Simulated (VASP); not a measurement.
A 63-atom supercell of Si (diamond) holds Ga on the Si site with a neighbouring Si vacancy in charge state +1. It is relaxed twice with PBE, for a total moment of 0 and of 2 μB. The energies are from single runs at these fixed PBE geometries, without spin polarisation for 0 μB (an open-shell singlet was not tried) and with the moment held for 2 μB. Computed with HSE06 screened hybrid, VASP's PBE PAW potentials (set 64) (plane waves; VASP). Numerical set-up: PREC = Normal, LREAL = Auto, ISYM = 0, NELECT = 250.0, EDIFF = 1E-5, 400 eV cut-off, 1×1×1 Γ-centred mesh, Gaussian smearing of 0.050 eV, potentials Si Ga.

The cell is charged, with a uniform compensating background. The supercell is sampled at Γ alone, which is coarse: total energies, pressure and levels can be off, energies of defects by several tenths of an eV.

Question: Which spin state lies lower, and by how much?

Answer: The state with 0 μB lies lower, by 0.88 eV.

The cell is a supercell with a defect, built from Si (diamond). The cell's shape comes from a PBE relaxation.
